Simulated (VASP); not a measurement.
Data:

```
CELL_PARAMETERS angstrom
      4.61592     0.00000     0.00000
     -2.30796     3.99751     0.00000
      0.00000     0.00000    10.45264
ATOMIC_POSITIONS crystal
  Cd 0.00000 0.49362 0.66667
  Cd 0.50638 0.50638 0.00000
  Cd 0.49362 0.00000 0.33333
  Te 0.00000 0.49715 0.16667
  Te 0.50285 0.50285 0.50000
  Te 0.49715 0.00000 0.83333
```

All values below come from PBE GGA, VASP's PBE PAW potentials (set 64) (plane waves; VASP). Run with 400 eV cut-off, Gaussian smearing of 0.050 eV, potentials Cd Te.

Unless said otherwise, spin-orbit coupling is left out, though it shifts the bands of the heavy elements here.

Question: Predict the band gap (along the path) with the smallest direct gap where there is one.

Answer: 
| Quantity | Result |
|---|---|
| band gap (along the path) | 0.02 eV |
| smallest direct gap (along the path) | 0.05 eV |

Total energies compare only between runs with the same potentials, cut-off and functional.

The structure comes from a computed database's CdTe entry (P3_121); how it stands against other phases isn't given here. It was relaxed first.
